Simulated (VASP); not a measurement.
# ZnHgOs (a cell with a defect) in VASP: single point with r2SCAN

Aim: the single point of ZnHgOs (a cell with a defect) with r2SCAN.

All numbers are computed with VASP 6.6.1; they aren't measurements. Logs are shortened: lines on timing, memory, paths and dates and some standing lists are left out, and cuts for length are marked.

### Step 1. The crystal as given

The cell holds a defect, 3 atoms: a = 3.447 Å, b = 3.454 Å, c = 4.218 Å, α = 90.05°, β = 89.92°, γ = 90.09°.

The cell was built by a generator and needn't be a form met in nature.

### Step 2. Single point, r2SCAN

The input, POSCAR:

```
ZnHgOs
1.0
    3.4467960000     -0.0025710000      0.0024310000
   -0.0025710000      3.4538900000     -0.0016090000
    0.0029740000     -0.0019690000      4.2177730000
Hg Os Zn
1 1 1
Direct
    0.0057510000      0.0019660000      0.9990410000
    0.4976000000      0.4990720000      0.5019850000
    0.4689810000      0.6169130000      0.9930990000
```

The input, INCAR.step1:

```
PREC = Accurate
ENCUT = 520
ISMEAR = -1
SIGMA = 0.1
LREAL = False
LASPH = True
NELM = 100
NBANDS = 23
GGA = PE
ALGO = Normal
EDIFF = 1E-4
LWAVE = True
LCHARG = False
```

The input, INCAR.step2:

```
PREC = Accurate
ENCUT = 520
EDIFF = 1E-6
ISMEAR = -1
SIGMA = 0.1
LREAL = False
LASPH = True
NELM = 100
ALGO = Normal
ISIF = 2
LWAVE = False
LCHARG = False
METAGGA = R2SCAN
LMIXTAU = True
NBANDS = 23
ISTART = 1
```

The input, KPOINTS:

```
Automatic mesh
0
Gamma
  5 5 4
  0 0.5 0
```

Potentials or basis: VASP PAW PBE potentials, release 64 (Hg, Os, Zn).

Launch:

```bash
$ cat potpaw_PBE.64/Hg/POTCAR potpaw_PBE.64/Os/POTCAR potpaw_PBE.64/Zn/POTCAR > POTCAR
$ cp INCAR.step1 INCAR
$ mpirun -np 1 vasp_std > vasp.out
$ cp INCAR.step2 INCAR
$ mpirun -np 1 vasp_std > vasp.out
```

OUTCAR:

```text
PREC = Accurate
   ENCUT = 520
   EDIFF = 1E-6
   ISMEAR = -1
   LREAL = False
   LASPH = True
   NELM = 100
   ISIF = 2
   METAGGA = R2SCAN
   ISTART = 1

 ion  position               nearest neighbor table
   1  0.006  0.002  0.999-   3 2.08   3 2.28   3 2.66   3 2.82   2 3.19   2 3.21   2 3.21   2 3.23
                             2 3.23   2 3.24   2 3.24   2 3.25
   2  0.498  0.499  0.502-   3 2.11   3 2.19   1 3.19   1 3.21   1 3.21   1 3.23   1 3.23   1 3.24
                             1 3.24   1 3.25
   3  0.469  0.617  0.993-   1 2.08   2 2.11   2 2.19   1 2.28   1 2.66   1 2.82

  LATTYP: Found a triclinic cell.
 ALAT       =     4.8758885719
 B/A-ratio  =     0.7069066008
 C/A-ratio  =     1.1175435948
 COS(alpha) =     0.0001471470
 COS(beta)  =     0.4485912834
 COS(gamma) =     0.7058507063

  Lattice vectors:

 A1 = (  -3.4442250000,  -3.4513190000,  -0.0008220000)
 A2 = (  -3.4467960000,   0.0025710000,  -0.0024310000)
 A3 = (  -0.0004030000,  -3.4519210000,  -4.2161640000)

Analysis of symmetry for initial positions (statically):
=====================================================================
 Subroutine PRICEL returns:
 Original cell was already a primitive cell.

 Routine SETGRP: Setting up the symmetry group for a
 triclinic supercell.

 Subroutine GETGRP returns: Found  1 space group operations
 (whereof  1 operations were pure point group operations)
 out of a pool of  2 trial point group operations.

The static configuration has the point symmetry C_1 .

Analysis of symmetry for dynamics (positions and initial velocities):
=====================================================================
 Subroutine PRICEL returns:
 Original cell was already a primitive cell.

 Routine SETGRP: Setting up the symmetry group for a
 triclinic supercell.

 Subroutine GETGRP returns: Found  1 space group operations
 (whereof  1 operations were pure point group operations)
 out of a pool of  2 trial point group operations.

The dynamic configuration has the point symmetry C_1 .

 Subroutine INISYM returns: Found  1 space group operations
 (whereof  1 operations are pure point group operations),
 and found     1 'primitive' translations

----------------------------------------------------------------------------------------

                                     Primitive cell

  volume of cell :      50.2119

  direct lattice vectors                    reciprocal lattice vectors
     3.446796000 -0.002571000  0.002431000     0.290124815  0.000215867 -0.000204470
    -0.002571000  3.453890000 -0.001609000     0.000215867  0.289528842  0.000135010
     0.002974000 -0.001969000  4.217773000    -0.000167137  0.000110325  0.237092113

  length of vectors
     3.446797816  3.453891332  4.217774508     0.290124967  0.289528954  0.237092198

  position of ions in fractional coordinates (direct lattice)
     0.005751000  0.001966000  0.999041000
     0.497600000  0.499072000  0.501985000
     0.468981000  0.616913000  0.993099000

  ion indices of the primitive-cell ions
   primitive index   ion index
                 1           1
                 2           2
                 3           3

----------------------------------------------------------------------------------------

 KPOINTS: Automatic mesh

Automatic generation of k-mesh.
 Grid dimensions read from file:
 generate k-points for:    5    5    4

 Generating k-lattice:

  Cartesian coordinates                     Fractional coordinates (reciprocal lattice)
     0.058024963  0.000043173 -0.000040894     0.200000000 -0.000000000  0.000000000
     0.000043173  0.057905768  0.000027002    -0.000000000  0.200000000  0.000000000
    -0.000041784  0.000027581  0.059273028     0.000000000 -0.000000000  0.250000000

  Length of vectors
     0.058024993  0.057905791  0.059273049

  Shift w.r.t. Gamma in fractional coordinates (k-lattice)
     0.000000000  0.500000000  0.000000000

 Subroutine IBZKPT returns following result:
 ===========================================

 Found     51 irreducible k-points:

 Following reciprocal coordinates:
            Coordinates               Weight
  0.000000  0.100000  0.000000      2.000000
  0.200000  0.100000  0.000000      2.000000
  0.400000  0.100000 -0.000000      2.000000
 -0.400000  0.100000  0.000000      2.000000
 -0.200000  0.100000  0.000000      2.000000
  0.000000  0.300000  0.000000      2.000000
[... 16 lines left out ...]
 -0.200000  0.300000  0.250000      2.000000
  0.000000  0.500000  0.250000      2.000000
 [... further k-points ...]
   k-points           NKPTS =     51   k-points in BZ     NKDIM =     51   number of bands    NBANDS=     23
   number of dos      NEDOS =    301   number of ions     NIONS =      3
   total plane-waves  NPLWV =  25088
   dimension x,y,z NGX =    28 NGY =   28 NGZ =   32
   dimension x,y,z NGXF=    56 NGYF=   56 NGZF=   64
   ions per type =               1   1   1
   NGX,Y,Z   is equivalent  to a cutoff of  13.50, 13.48, 12.61 a.u.
   NGXF,Y,Z  is equivalent  to a cutoff of  27.01, 26.95, 25.23 a.u.
 SYSTEM =  unknown system
   PREC   = accura    normal or accurate (medium, high low for compatibility)
   ISTART =      1    job   : 0-new  1-cont  2-samecut
   ICHARG =      0    charge: 1-file 2-atom 10-const
   ISPIN  =      1    spin polarized calculation?
   LNONCOLLINEAR =      F non collinear calculations
   LSORBIT =      F    spin-orbit coupling
   LASPH  =      T    aspherical Exc in radial PAW
   ENCUT  =  520.0 eV  38.22 Ry    6.18 a.u.   6.41  6.42  7.84*2*pi/ulx,y,z
   NELM   =    100;   NELMIN=  2; NELMDL=  0     # of ELM steps
   EDIFF  = 0.1E-05   stopping-criterion for ELM
   LREAL  =      F    real-space projection
[... 7 lines left out ...]
   TEBEG  =    0.0;   TEEND  =   0.0 temperature during run
   PSTRESS=    0.0 pullay stress
   NELECT =      32.0000    total number of electrons
   NUPDOWN=      -1.0000    fix difference up-down
   EMIN   =  10.00;   EMAX   =-10.00  energy-range for DOS
   EFERMI =   0.00;   METHOD = LEGACY
   ISMEAR =    -1;   SIGMA  =   0.10  broadening in eV -4-tet -1-fermi 0-gaus
   EFERMI_NEDOS =   21; number of points for ismear=-14 and -15
   IALGO  =     38    algorithm
   IMIX   =      4    mixing-type and parameters
     AMIX     =   0.40;   BMIX     =  1.00
     AMIX_MAG =   1.60;   BMIX_MAG =  1.00
  volume/ion in A,a.u.               =      16.74       112.95
  Fermi-wavevector in a.u.,A,eV,Ry     =   1.408821  2.662286 27.004537  1.984777
  Thomas-Fermi vector in A             =   2.530940
   LORBIT       =      0    0 simple, 1 ext, 2 COOP (PROOUT), +10 PAW based schemes
   METAGGA = R2SCAN    functional components
   LHFCALC =     F    Hartree Fock is set to
   AEXX    =    0.0000 exact exchange contribution
   IVDW    =     0    specifies the selected vdW correction
   LEPSILON=     F    determine dielectric tensor
   LRPA    =     F    only Hartree local field effects (RPA)
 non-spin polarized calculation
  energy-cutoff  :      520.00
  volume of cell :       50.21
 maximum number of plane-waves:      1362
 NGX is ok and might be reduce to    28
   NGX = 13   NGY = 13   NGZ = 15

 number of electron      31.9999997 magnetization

 Free energy of the ion-electron system (eV)
  ---------------------------------------------------
  ext. energy  EPLUGINS =         0.00000000
  ---------------------------------------------------
  free energy    TOTEN  =      -103.64064561 eV

  energy without entropy =     -103.56578235  energy(sigma->0) =     -103.60321398

 E-fermi :   4.6048     XC(G=0): -13.1125

 val. band max:        4.5636068651   @ k =  -0.4000   0.1000   0.5000
 cond. band min:       4.6204426976   @ k =  -0.4000  -0.3000   0.2500
 fundamental gap:      0.0568358325
 Fermi energy:         4.6047582616

 k-point     1 :       0.0000    0.1000    0.0000
  band No.  band energies     occupation
      1      -6.8970      2.00000
      2      -6.0034      2.00000
      3      -5.9053      2.00000
      4      -5.1640      2.00000
      5      -5.0113      2.00000
      6      -4.4752      2.00000
[... 15 lines left out ...]
     22      16.4676      0.00000
     23      17.2783      0.00000

 k-point     2 :       0.2000    0.1000    0.0000
  band No.  band energies     occupation
      1      -6.5171      2.00000
      2      -5.9378      2.00000
      3      -5.3172      2.00000
      4      -5.0917      2.00000
      5      -4.9927      2.00000
      6      -4.3742      2.00000
[... 15 lines left out ...]
     22      16.1342      0.00000
     23      16.6603      0.00000

 k-point     3 :       0.4000    0.1000   -0.0000
  band No.  band energies     occupation
      1      -5.9271      2.00000
      2      -5.1210      2.00000
      3      -5.0429      2.00000
      4      -4.8904      2.00000
      5      -4.5251      2.00000
      6      -4.4369      2.00000
[... 15 lines left out ...]
     22      13.3017      0.00000
     23      14.4667      0.00000

 k-point     4 :      -0.4000    0.1000    0.0000
  band No.  band energies     occupation
      1      -5.7403      2.00000
      2      -5.1815      2.00000
      3      -4.9387      2.00000
      4      -4.8334      2.00000
      5      -4.6829      2.00000
      6      -4.6536      2.00000
[... 15 lines left out ...]
     22      13.2586      0.00000
     23      14.5985      0.00000

 k-point     5 :      -0.2000    0.1000    0.0000
  band No.  band energies     occupation
      1      -6.2492      2.00000
      2      -6.0648      2.00000
      3      -5.3845      2.00000
      4      -5.0711      2.00000
      5      -4.9581      2.00000
      6      -4.5600      2.00000
[... 15 lines left out ...]
     22      16.0867      0.00000
     23      16.6240      0.00000

 k-point     6 :       0.0000    0.3000    0.0000
  band No.  band energies     occupation
      1      -6.0748      2.00000
      2      -5.6586      2.00000
      3      -5.3191      2.00000
      4      -5.0156      2.00000
      5      -4.8868      2.00000
      6      -4.4082      2.00000
[... 15 lines left out ...]
     22      14.8603      0.00000
     23      16.1479      0.00000

 k-point     7 :       0.2000    0.3000    0.0000
  band No.  band energies     occupation
      1      -6.3155      2.00000
      2      -5.3940      2.00000
      3      -5.1835      2.00000
      4      -5.0174      2.00000
      5      -4.4508      2.00000
      6      -4.4066      2.00000
[... 353 lines left out ...]
     22      14.4130      0.00000
     23      15.5161      0.00000

 k-point    21 :       0.4000    0.3000    0.2500
  band No.  band energies     occupation
      1      -6.1633      2.00000
      2      -5.3164      2.00000
      3      -5.0354      2.00000
      4      -4.8353      2.00000
      5      -4.4449      2.00000
      6      -4.2716      2.00000
[... 15 lines left out ...]
     22      12.8583      0.00000
     23      14.5625      0.00000

 k-point    22 :      -0.4000    0.3000    0.2500
  band No.  band energies     occupation
      1      -5.9129      2.00000
      2      -5.2502      2.00000
      3      -5.1767      2.00000
      4      -4.9568      2.00000
      5      -4.4381      2.00000
      6      -4.2282      2.00000
[... 15 lines left out ...]
     22      12.8378      0.00000
     23      14.5794      0.00000

 k-point    23 :      -0.2000    0.3000    0.2500
  band No.  band energies     occupation
      1      -5.8544      2.00000
      2      -5.4621      2.00000
      3      -4.9936      2.00000
      4      -4.9147      2.00000
      5      -4.7349      2.00000
      6      -4.3847      2.00000
[... 15 lines left out ...]
     22      14.4450      0.00000
     23      15.4830      0.00000

 k-point    24 :       0.0000    0.5000    0.2500
  band No.  band energies     occupation
      1      -5.6677      2.00000
      2      -5.3134      2.00000
      3      -4.8921      2.00000
      4      -4.7417      2.00000
      5      -4.6135      2.00000
      6      -4.1243      2.00000
[... 15 lines left out ...]
     22      15.2953      0.00000
     23      15.9680      0.00000

 [... further k-points ...]

------------------------ aborting loop because EDIFF is reached ----------------------------------------

  FORCE on cell =-STRESS in cart. coord.  units (eV):
  Direction    XX          YY          ZZ          XY          YZ          ZX
  --------------------------------------------------------------------------------------
  -------------------------------------------------------------------------------------
  Total       13.6362272      9.0315033     17.8283497     -4.7973098      0.9453119     -0.2456066
  in kB      435.1090127    288.1800392    568.8725693   -153.0740653     30.1633089     -7.8368923
  external PRESSURE =     430.7205404 kB  Pullay stress =       0.0000000 kB

 VOLUME and BASIS-vectors are now :
 -----------------------------------------------------------------------------
  energy-cutoff  :      520.00
  volume of cell :       50.21
      direct lattice vectors                 reciprocal lattice vectors
     3.446796000 -0.002571000  0.002431000     0.290124815  0.000215867 -0.000204470
    -0.002571000  3.453890000 -0.001609000     0.000215867  0.289528842  0.000135010
     0.002974000 -0.001969000  4.217773000    -0.000167137  0.000110325  0.237092113

 POSITION                                       TOTAL-FORCE (eV/Angst)
 -----------------------------------------------------------------------------------
      0.02279      0.00481      4.21374        -3.832889      6.846681      0.170008
      1.71534      1.72147      2.11767         0.672512     -2.756955     -1.862840
      1.61785      2.12759      4.18881         3.160378     -4.089725      1.692832
 -----------------------------------------------------------------------------------
    total drift:                                0.004170     -0.000220      0.000230

  FREE ENERGIE OF THE ION-ELECTRON SYSTEM (eV)
  ---------------------------------------------------
  free  energy   TOTEN  =      -103.6406456080 eV

  energy  without entropy=     -103.5657823535  energy(sigma->0) =     -103.60321398
```

Run time: 2.4 min. Hardware: 1 thread of Intel Xeon Platinum 8488C (Sapphire Rapids), shared host; peak memory 0.22 GiB.

Results:

- Free energy: -103.6406 eV
- Pressure: 43.1 GPa
- Largest force: 7.848 eV/Å
- Band gap on the k mesh: none (metal or under the smearing width)

Forces on the atoms (eV/Å):
```
Hg  -3.833  6.847  0.170
Os   0.673 -2.757 -1.863
Zn   3.160 -4.090  1.693
```

Levels at points of the mesh, in eV from the Fermi level:
```tsv
k point	band 13	band 14	band 15	band 16	band 17	band 18	band 19	band 20
(0.00, 0.50, 0.00)	-2.29	-2.21	-0.82	-0.30	1.18	5.11	6.23	7.08
(0.00, 0.50, 0.50)	-2.49	-1.98	-0.83	-0.53	-0.36	1.26	1.76	8.61
```

Caveat: the k mesh is coarse (spacing up to 0.37 Å⁻¹), so the values aren't converged; the pressure on the cell as given is tens of GPa; the PAW data sets were made with another functional, which shifts forces and pressure a little. The run has no spin-orbit coupling, so splittings on Hg, Os are missing.
